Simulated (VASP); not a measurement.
Input of a VASP 6.6.1 run:

The input INCAR:

```
ALGO     = Normal         # electronic algorithm
EDIFF    = 1E-6           # SCF threshold, eV
EDIFFG   = -0.02          # ionic threshold
ENCUT    = 600            # plane-wave cutoff, eV
GGA      = PE             # functional
IBRION   = 2              # ionic algorithm
ISIF     = 3              # what is computed and relaxed
ISMEAR   = 0              # smearing method
KPAR     = 8            
LASPH    = True           # aspherical terms in the spheres
LATTICE_CONSTRAINTS= .FALSE. .FALSE. .TRUE.
LCHARG   = False          # write CHGCAR
LREAL    = False          # projectors in reciprocal space
LWAVE    = False          # write WAVECAR
NELM     = 100            # most SCF steps
NSW      = 60             # ionic steps
PREC     = Accurate       # precision mode
SIGMA    = 0.05           # smearing width, eV
```

File KPOINTS:

```
k-points
0
Gamma
  7 5 1
```

File POSCAR:

```
AlSiCN
1.0
    3.0886333127      0.0000000000      0.0000000000
    0.0000000000      4.3679871200      0.0000000000
    0.0000000000      0.0000000000     24.6221563762
Al N Si C
8 8 8 8
Direct
    0.0000000000      0.0000000000      0.0000000000
    0.5000000000      0.5000000000      0.0627206095
    0.0000000000      0.0000000000      0.1254412191
    0.5000000000      0.5000000000      0.1881618286
    0.0000000000      0.0000000000      0.2508824382
    0.5000000000      0.5000000000      0.3136030477
    0.0000000000      0.0000000000      0.3763236573
    0.5000000000      0.5000000000      0.4390442668
    0.0000000000      0.2500000000      0.0627206095
    0.5000000000      0.7500000000      0.0000000000
    0.0000000000      0.2500000000      0.1881618286
    0.5000000000      0.7500000000      0.1254412191
    0.0000000000      0.2500000000      0.3136030477
    0.5000000000      0.7500000000      0.2508824382
    0.0000000000      0.2500000000      0.4390442668
    0.5000000000      0.7500000000      0.3763236573
    0.0000000000      0.0000000000      0.5017648764
    0.5000000000      0.5000000000      0.5640442668
    0.0000000000      0.0000000000      0.6263236573
    0.5000000000      0.5000000000      0.6886030477
    0.0000000000      0.0000000000      0.7508824382
    0.5000000000      0.5000000000      0.8131618286
    0.0000000000      0.0000000000      0.8754412191
    0.5000000000      0.5000000000      0.9377206095
    0.0000000000      0.2500000000      0.5640442668
    0.5000000000      0.7500000000      0.5017648764
    0.0000000000      0.2500000000      0.6886030477
    0.5000000000      0.7500000000      0.6263236573
    0.0000000000      0.2500000000      0.8131618286
    0.5000000000      0.7500000000      0.7508824382
    0.0000000000      0.2500000000      0.9377206095
    0.5000000000      0.7500000000      0.8754412191
```

Potentials or basis: VASP PAW PBE potentials, release 64 (Al, N, Si, C).

Launch:

```bash
$ cat potpaw_PBE.64/Al/POTCAR potpaw_PBE.64/N/POTCAR potpaw_PBE.64/Si/POTCAR potpaw_PBE.64/C/POTCAR > POTCAR
$ mpirun -np 8 vasp_std > vasp.out
```

Question: Estimate the relaxed volume.

Answer: 10.49 Å³/atom.

Question: What does it give for the band gap on the k mesh?

Answer: 1.46 eV, direct.

Question: Estimate the relaxed cell.

Answer: a = 3.089 Å, b = 4.368 Å, c = 24.877 Å, α = 90.00°, β = 90.00°, γ = 90.00°.

Question: Estimate the space group after relaxing (to 0.05 Å).

Answer: Pmn2_1 (No. 31).

Forces in eV/Å, atoms in the order of the input:
```
Al   0.000  0.000  0.014
Al   0.000 -0.009  0.003
Al   0.000 -0.004  0.002
Al   0.000 -0.010  0.004
Al   0.000 -0.010 -0.007
Al   0.000 -0.005 -0.006
Al   0.000 -0.008 -0.006
Al   0.000  0.002 -0.015
N    0.000  0.000  0.002
N    0.000  0.001  0.009
N    0.000 -0.007 -0.018
N    0.000  0.007 -0.003
N    0.000  0.007  0.000
N    0.000 -0.006  0.015
N    0.000  0.000 -0.009
N    0.000  0.000 -0.005
Si   0.000  0.011 -0.005
Si   0.000  0.000 -0.006
Si   0.000 -0.012 -0.001
Si   0.000 -0.006  0.000
Si   0.000 -0.006  0.002
Si   0.000 -0.012  0.003
Si   0.000  0.000  0.008
Si   0.000  0.012  0.006
C    0.000  0.003  0.001
C    0.000  0.016 -0.005
C    0.000  0.009 -0.001
C    0.000 -0.001  0.002
C    0.000 -0.001 -0.001
C    0.000  0.009  0.004
C    0.000  0.017  0.006
C    0.000  0.003  0.001
```

Expect the measured gap to be larger: semilocal functionals such as PBE lack the derivative discontinuity.

Timing: the PBE cell relaxation behind this (32 atoms in its input) took 65 min of wall time on 8 MPI ranks of AMD EPYC 7R43 (Zen 3). The host was shared, so the time is rough.
